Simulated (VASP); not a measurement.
# Al3Cu2 in VASP: a series of runs, part 3 of 3

VASP 6.6.1.

### Step 4. Single point, PBEsol

The input, INCAR:

```
SYSTEM = Al3Cu2
PREC = Accurate ; ENCUT = 520
EDIFF = 1E-6 ; ISMEAR = -1
SIGMA = 0.0595 ; LREAL = Auto
LASPH = .True. ; NELM = 80
ALGO = Normal ; ISIF = 2
LWAVE = .False. ; LCHARG = .False.
GGA = PS ; ISYM = 0
NBANDS = 78
```

The input, KPOINTS:

```
Automatic mesh
0
Gamma
  1 1 1
  0.25 0.25 0.25
```

The input, POSCAR:

```
Al3Cu2
1.0
    6.8921920000     -0.1854640000     -0.0600550000
   -0.1854640000      6.9738980000      0.0067840000
   -0.0600550000      0.0067840000      7.0022850000
Al Cu
12 8
Direct
    0.5857949676      0.0887018909      0.8811819518
    0.2445442403      0.9761326829      0.5755288481
    0.0342785935      0.0616937837      0.9519885395
    0.4566334346      0.6545022920      0.3055481143
    0.8441047298      0.4408099527      0.9680707447
    0.6524643574      0.5014784795      0.6139275561
    0.8495943397      0.1646840922      0.5919963514
    0.7439369541      0.8493004509      0.1094940408
    0.1550911608      0.3788289540      0.4876683860
    0.1064183750      0.6903640161      0.1725451800
    0.4861542417      0.3188118042      0.1335652824
    0.3281245260      0.6584769324      0.8426187182
    0.9161230894      0.8224042210      0.4460053514
    0.8384333749      0.1939898076      0.2018095649
    0.2483783904      0.0653322584      0.2406756009
    0.9765889172      0.7607919706      0.7957672152
    0.2920140883      0.2851175108      0.7810528519
    0.6186822479      0.8563763850      0.6010798339
    0.8245397591      0.5261244460      0.2885053246
    0.5314998494      0.1929393848      0.4663175410
```

Potentials or basis: VASP PAW PBE potentials, release 64 (Al, Cu).

Started as:

```bash
$ cat potpaw_PBE.64/Al/POTCAR potpaw_PBE.64/Cu/POTCAR > POTCAR
$ mpirun -np 1 vasp_std > vasp.out
```

OUTCAR:

```text
SYSTEM = Al3Cu2
   PREC = Accurate
   ENCUT = 520
   EDIFF = 1E-6
   ISMEAR = -1
   LREAL = Auto
   LASPH = .True.
   NELM = 80
   ISIF = 2
   GGA = PS
   ISYM = 0

 ion  position               nearest neighbor table
   1  0.586  0.089  0.881-  11 2.52  18 2.57   8 2.58  17 2.59   7 2.78  14 2.89   5 3.01  20 3.02
                             3 3.14   2 3.22
   2  0.245  0.976  0.576-  15 2.42  20 2.55  17 2.60  13 2.60  18 2.76  16 2.80   9 2.97  12 2.97
                             7 3.09   3 3.10   1 3.22   4 3.35
   3  0.034  0.062  0.952-  16 2.38  14 2.44  15 2.48  17 2.61   8 2.68   7 2.91   5 3.02  10 3.07
                             2 3.10   1 3.14
   4  0.457  0.655  0.306-  10 2.60  11 2.65  18 2.70   8 2.73  19 2.74   6 2.77   9 3.05  12 3.35
                             2 3.35
   5  0.844  0.441  0.968-  19 2.33  14 2.37  16 2.66  10 2.82   6 2.83  11 2.83   1 3.01   3 3.02
                             8 3.13   7 3.27
   6  0.652  0.501  0.614-  20 2.49  18 2.50  19 2.59   4 2.77   7 2.78   5 2.83  12 3.03  13 3.05
                            16 3.06
   7  0.850  0.165  0.592-  20 2.37  18 2.61   9 2.63  13 2.66  14 2.74   1 2.78   6 2.78   3 2.91
                             2 3.09   5 3.27
   8  0.744  0.849  0.109-  14 2.54   1 2.58  13 2.63  19 2.66   3 2.68   4 2.73  10 2.82  16 2.83
                             5 3.13
   9  0.155  0.379  0.488-  17 2.35   7 2.63  19 2.89  15 2.90  20 2.97   2 2.97   4 3.05  10 3.12
                            12 3.33
  10  0.106  0.690  0.173-  19 2.36  13 2.54   4 2.60  15 2.78  12 2.81   8 2.82   5 2.82  16 2.82
                             3 3.07   9 3.12
  11  0.486  0.319  0.134-  15 2.47  20 2.51   1 2.52   4 2.65  14 2.66  17 2.79   5 2.83  19 2.88
                            12 3.34
  12  0.328  0.658  0.843-  16 2.58  17 2.64  10 2.81  18 2.93   2 2.97   6 3.03   9 3.33  11 3.34
                             4 3.35
  13  0.916  0.822  0.446-  18 2.36  19 2.39  16 2.52  10 2.54   2 2.60   8 2.63   7 2.66   6 3.05

  14  0.838  0.194  0.202-   5 2.37  19 2.40   3 2.44   8 2.54  11 2.66   7 2.74   1 2.89
  15  0.248  0.065  0.241-   2 2.42  11 2.47   3 2.48  20 2.61  10 2.78   9 2.90
  16  0.977  0.761  0.796-   3 2.38  13 2.52  12 2.58   5 2.66   2 2.80  10 2.82   8 2.83   6 3.06

  17  0.292  0.285  0.781-   9 2.35   1 2.59   2 2.60   3 2.61  12 2.64  11 2.79
  18  0.619  0.856  0.601-  13 2.36   6 2.50   1 2.57   7 2.61  20 2.62   4 2.70   2 2.76  12 2.93

[... 143 lines left out ...]
   LRPA    =     F    only Hartree local field effects (RPA)
 non-spin polarized calculation
  energy-cutoff  :      520.00
  volume of cell :      336.30
 maximum number of plane-waves:      9078
 NGX is ok and might be reduce to    54
   NGX = 25   NGY = 25   NGZ = 27

 number of electron     123.9999980 magnetization

 Free energy of the ion-electron system (eV)
  ---------------------------------------------------
  ext. energy  EPLUGINS =         0.00000000
  ---------------------------------------------------
  free energy    TOTEN  =       -80.94997276 eV

  energy without entropy =      -80.81906157  energy(sigma->0) =      -80.88451716

 E-fermi :   6.6080     XC(G=0): -10.4324

 val. band max:        6.5245898742   @ k =   0.2500   0.2500   0.2500
 cond. band min:       6.6868553306   @ k =   0.2500   0.2500   0.2500
 fundamental gap:      0.1622654564
 Fermi energy:         6.6080465296

 k-point     1 :       0.2500    0.2500    0.2500
  band No.  band energies     occupation
      1      -3.0288      2.00000
      2      -1.8638      2.00000
      3      -1.5729      2.00000
      4      -1.2699      2.00000
      5      -0.3093      2.00000
      6      -0.1023      2.00000
[... 66 lines left out ...]
     73       8.7497      0.00000
     74       8.9754      0.00000
 [bands above 74 left out]

------------------------ aborting loop because EDIFF is reached ----------------------------------------

  FORCE on cell =-STRESS in cart. coord.  units (eV):
  Direction    XX          YY          ZZ          XY          YZ          ZX
  --------------------------------------------------------------------------------------
  -------------------------------------------------------------------------------------
  Total      -19.0142119     -3.2058340    -10.2209410     -9.5988059     -6.3184111    -11.4192833
  in kB      -90.5857257    -15.2729340    -48.6936489    -45.7297311    -30.1015816    -54.4026792
  external PRESSURE =     -51.5174362 kB  Pullay stress =       0.0000000 kB

 VOLUME and BASIS-vectors are now :
 -----------------------------------------------------------------------------
  energy-cutoff  :      520.00
  volume of cell :      336.30
      direct lattice vectors                 reciprocal lattice vectors
     6.892192000 -0.185464000 -0.060055000     0.145206421  0.003860415  0.001241621
    -0.185464000  6.973898000  0.006784000     0.003860415  0.143494598 -0.000105913
    -0.060055000  0.006784000  7.002285000     0.001241621 -0.000105913  0.142821277

 POSITION                                       TOTAL-FORCE (eV/Angst)
 -----------------------------------------------------------------------------------
      3.96804      0.51593      6.13571        -0.215465      0.069627     -0.975877
      1.46984      6.76600      4.02195        -0.153599     -0.544277      0.755294
      0.16764      0.43035      6.66446         0.613011      0.474621     -0.498069
      3.00747      4.48182      2.11655         0.296113      0.549697      0.218734
      5.67784      2.92418      6.73100         0.107518      0.058948     -1.826821
      4.36703      3.38042      4.26311         0.268037      0.367317      0.906085
[... 12 lines left out ...]
      5.56798      3.51817      1.97425        -0.922561     -0.130518      0.872213
      3.59941      1.25013      3.23468        -0.738674     -0.028763      0.056724
 -----------------------------------------------------------------------------------
    total drift:                               -0.013283     -0.000356      0.000323

  FREE ENERGIE OF THE ION-ELECTRON SYSTEM (eV)
  ---------------------------------------------------
  free  energy   TOTEN  =       -80.9499727553 eV

  energy  without entropy=      -80.8190615718  energy(sigma->0) =      -80.88451716
```

Run time: 2.5 min. Hardware: 1 thread of Intel Xeon 8259CL, shared host; peak memory 0.37 GiB.

What came out:

```
Free energy   : -80.9500 eV
Pressure      : -5.2 GPa
Largest force : 1.831 eV/Å
```

Forces in eV/Å, atoms in the order of the input:
```
Al  -0.215  0.070 -0.976
Al  -0.154 -0.544  0.755
Al   0.613  0.475 -0.498
Al   0.296  0.550  0.219
Al   0.108  0.059 -1.827
Al   0.268  0.367  0.906
Al   0.660 -0.564  0.110
Al   0.107 -0.828  0.309
Al   0.280  0.473 -1.210
Al   0.124  0.738 -0.474
Al  -0.460  0.368 -0.013
Al   0.149  0.086 -0.217
Cu   0.528  0.292 -0.073
Cu  -0.068 -0.597  0.693
Cu  -0.216 -0.232  0.353
Cu  -0.133 -0.471 -0.061
Cu   0.613 -0.006  0.516
Cu  -0.839 -0.074  0.560
Cu  -0.923 -0.131  0.872
Cu  -0.739 -0.029  0.057
```

Stress tensor (GPa, compression positive):
```
-9.06 -4.57 -5.44
-4.57 -1.53 -3.01
-5.44 -3.01 -4.87
```

Caveat: the k points lie up to 0.91 Å⁻¹ apart; the atoms stand as in a frame of molecular dynamics; the PAW data sets were made with another functional, which shifts forces and pressure a little.

### Step 5. Overview

| cell | smearing | pressure (GPa) | largest force (eV/Å) |
| --- | --- | --- | --- |
| as given, atomic positions A | fermi-dirac 0.1069 eV | -2.0 | 3.30 |
| as given, atomic positions B | fermi-dirac 0.1069 eV | -5.0 | 3.31 |
| as given, atomic positions C | fermi-dirac 0.0595 eV | -5.2 | 1.83 |

Alike in all rows: task single point; level PBEsol; potentials or basis VASP PAW PBE potentials, release 64 (Al, Cu); no spin polarisation; k mesh 1 × 1 × 1, shifted; cutoff (eV) 520.

Caveats: all runs use coarse meshes; the atoms stand as in a frame of molecular dynamics; the PAW data sets were made with another functional, which shifts forces and pressure a little.

Total energies depend on the potentials used, so only differences within one code and one set of settings carry meaning.
